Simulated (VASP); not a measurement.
Calculation: PBE GGA with D4 dispersion, VASP's PBE PAW potentials (set 64) (plane waves; VASP 6.6.1).

Input for VASP

POSCAR:
```
NbC
1
    0.0000000000     2.1833130229     2.1833130229
    2.1833130229     0.0000000000     2.1833130229
    2.1833130229     2.1833130229     0.0000000000
Nb C
1 1
Direct
  0.0000000000   0.0000000000   0.0000000000
  0.5000000000   0.5000000000   0.5000000000
```

### KPOINTS
```
Automatic mesh
0
Gamma
14 14 14
0 0 0
```

**INCAR**
```
! general
SYSTEM  = NbC
PREC    = Accurate
ENCUT   = 520
LREAL   = .False.
LASPH   = .True.

! electronic loop
EDIFF   = 1E-7
NELM    = 100
ALGO    = Normal
LMAXMIX = 4

! smearing
ISMEAR  = 1
SIGMA   = 0.1

! functional
GGA     = PE
IVDW    = 13

! ions
ISIF    = 2

! output
LWAVE   = .False.
LCHARG  = .False.
```

POTCAR, in this order: Nb_sv C (PBE.64 set). Program: vasp_std.

Output

**OSZICAR**
```
       N       E                     dE             d eps       ncg     rms          rms(c)
DAV:   1     0.150400043707E+03    0.15040E+03   -0.94127E+03  2504   0.143E+03
DAV:   2    -0.145831930552E+02   -0.16498E+03   -0.15755E+03  2832   0.498E+02
DAV:   3    -0.235801140122E+02   -0.89969E+01   -0.85261E+01  3640   0.951E+01
DAV:   4    -0.241022651303E+02   -0.52215E+00   -0.51649E+00  3672   0.229E+01
DAV:   5    -0.241237608717E+02   -0.21496E-01   -0.21112E-01  3920   0.377E+00    0.142E+01
DAV:   6    -0.204776367122E+02    0.36461E+01   -0.17896E+01  3812   0.387E+01    0.410E+00
DAV:   7    -0.204041796838E+02    0.73457E-01   -0.55664E-01  3300   0.836E+00    0.260E+00
DAV:   8    -0.204075693660E+02   -0.33897E-02   -0.10291E-01  3272   0.339E+00    0.612E-01
DAV:   9    -0.204051909945E+02    0.23784E-02   -0.26047E-02  3572   0.114E+00    0.313E-01
DAV:  10    -0.204053468412E+02   -0.15585E-03   -0.15805E-03  3424   0.522E-01    0.904E-02
DAV:  11    -0.204052547379E+02    0.92103E-04   -0.50824E-04  3600   0.174E-01    0.249E-02
DAV:  12    -0.204052548816E+02   -0.14369E-06   -0.22042E-05  3760   0.740E-02    0.745E-03
DAV:  13    -0.204052542225E+02    0.65909E-06   -0.54628E-06  3348   0.178E-02    0.302E-03
DAV:  14    -0.204052542517E+02   -0.29210E-07   -0.58891E-07  3376   0.104E-02
   1 F= -.21128590E+02 E0= -.21128284E+02  d E =-.917858E-03
```

**OUTCAR**
```
------------------------ aborting loop because EDIFF is reached ----------------------------------------
  Edisp (eV):   -0.72334
  FORCE on cell =-STRESS in cart. coord.  units (eV):
  Direction    XX          YY          ZZ          XY          YZ          ZX
  --------------------------------------------------------------------------------------
  Total       2.85377     2.85377     2.85377    -0.00000    -0.00000     0.00000
  in kB     219.66023   219.66023   219.66023    -0.00000    -0.00000     0.00000
  external pressure =      219.66 kB  Pullay stress =        0.00 kB
  volume of cell :       20.82
      direct lattice vectors                 reciprocal lattice vectors
     0.000000000  2.183313023  2.183313023    -0.229009764  0.229009764  0.229009764
     2.183313023  0.000000000  2.183313023     0.229009764 -0.229009764  0.229009764
     2.183313023  2.183313023  0.000000000     0.229009764  0.229009764 -0.229009764
  FREE ENERGIE OF THE ION-ELECTRON SYSTEM (eV)
  ---------------------------------------------------
  free  energy   TOTEN  =       -21.1285903695 eV

  energy  without entropy=      -21.1276725111  energy(sigma->0) =      -21.12828442
```
(Selected blocks of OUTCAR.)

**OUTCAR**
```
 val. band max:       13.7058798594   @ k =   0.0714   0.0000   0.0000

 cond. band min:      13.7280858628   @ k =  -0.2143   0.2143   0.0714


 Fermi energy:        13.7214495599

 k-point     1 :       0.0000    0.0000    0.0000
  band No.  band energies     occupation
      1     -42.0049      2.00000
      2     -17.6494      2.00000
      3     -17.6494      2.00000
      4     -17.6494      2.00000
      5      -0.1873      2.00000
      6      12.2004      2.00000
      7      12.2004      2.00000
      8      12.2004      2.00000
      9      13.3436      2.00000
     10      13.3436      2.00000
     11      13.3436      2.00000
     12      14.0526     -0.00003

 k-point     2 :       0.0714    0.0000    0.0000
  band No.  band energies     occupation
      1     -41.9978      2.00000
      2     -17.7072      2.00000
      3     -17.6545      2.00000
      4     -17.6545      2.00000
      5      -0.0426      2.00000
      6      11.5861      2.00000
      7      11.9296      2.00000
      8      11.9296      2.00000
      9      12.7219      2.00000
     10      12.7219      2.00000
     11      13.7059      1.26001
     12      15.2265     -0.00000

 k-point     3 :       0.1429    0.0000    0.0000
  band No.  band energies     occupation
      1     -41.9777      2.00000
      2     -17.8666      2.00000
      3     -17.6688      2.00000
      4     -17.6688      2.00000
      5       0.3718      2.00000
      6      10.4848      2.00000
      7      10.9150      2.00000
      8      10.9150      2.00000
      9      12.9498      2.00000
     10      12.9498      2.00000
     11      14.1735     -0.00000
     12      16.8376      0.00000

 k-point     4 :       0.2143    0.0000    0.0000
  band No.  band energies     occupation
      1     -41.9485      2.00000
      2     -18.0902      2.00000
      3     -17.6894      2.00000
      4     -17.6894      2.00000
      5       1.0043      2.00000
      6       9.2933      2.00000
...
```

The compound is NbC in the rock salt structure. This cell is one point of a volume scan, at 0.94 of the reference volume. The electron count is odd and the run is not spin-polarised, which forces a metal.
